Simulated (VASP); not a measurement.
An input for Quantum ESPRESSO's pw.x (written as the equivalent of a VASP run, and not itself run):

```
&CONTROL
  calculation = 'vc-relax'
  pseudo_dir = './pseudo'
  outdir = './out'
  tprnfor = .true.
  tstress = .true.
  nstep = 40
  forc_conv_thr = 0.00078
/
&SYSTEM
  ibrav = 0
  nat = 3
  ntyp = 2
  ecutwfc = 76
  occupations = 'smearing'
  smearing = 'methfessel-paxton'
  degauss = 0.00735
  input_dft = 'pbe'
/
&ELECTRONS
  conv_thr = 7.3e-08
  electron_maxstep = 100
/
&IONS
/
&CELL
  press = 100
/
ATOMIC_SPECIES
  Al 26.982 Al.upf
  B 10.810 B.upf
CELL_PARAMETERS angstrom
     1.4920215   -2.5842566    0.0000000
     1.4920215    2.5842566    0.0000000
     0.0000000    0.0000000    3.2512143
ATOMIC_POSITIONS crystal
  Al   0.0000000  0.0000000  0.0000000
  B    0.3333330  0.6666670  0.5000000
  B    0.6666670  0.3333330  0.5000000
K_POINTS automatic
  12 12 9 0 0 0
```

Translate this input to VASP (INCAR, KPOINTS, POSCAR, choice of POTCAR).

Several could match; the one computed here: 
**INCAR**
```
! general
SYSTEM =AlB2
PREC   =Accurate
ENCUT  =620   ! plane-wave cut-off (eV)
LREAL  =F   ! projection in real space or not
LASPH  =T   ! aspherical one-centre terms

! electronic loop
EDIFF  =1E-6
NELM   =100   ! most electronic steps
ALGO   =Normal

! smearing
ISMEAR =1   ! Methfessel-Paxton
SIGMA  =0.1

! functional
GGA    =PE   ! PBE

! ions
IBRION =2   ! conjugate gradients
NSW    =40   ! most ionic steps
ISIF   =3   ! ions, shape and volume
EDIFFG =-0.02
PSTRESS=100

! output
LWAVE  =F
LCHARG =F
```

File POSCAR:
```
AlB2
1.0
  1.4920215401  -2.5842566434   0.0000000000
  1.4920215401   2.5842566434   0.0000000000
  0.0000000000   0.0000000000   3.2512142732
Al B
1 2
Cartesian
  0.0000000000   0.0000000000   0.0000000000
  1.4920215401   0.8614206040   1.6256071366
  1.4920215401  -0.8614206040   1.6256071366
```

File KPOINTS:
```
Regular mesh
0
gamma
 12 12 9
0 0 0
```

POTCAR, in this order: Al B (PBE.64 set). Program: vasp_std.

What does not carry over: the potentials are each code's own (VASP's PAW set, PseudoDojo norm-conserving files in pw.x), so ENCUT and ecutwfc are chosen apart and not converted; conv_thr bounds pw.x's estimated SCF error, while EDIFF bounds the energy change between steps; forc_conv_thr acts on force components and is met together with etot_conv_thr.

The compound is AlB2 in the AlB2 type structure. This run relaxes it under an external pressure of 10 GPa. Symmetry was kept, so distortions that lower it aren't found.
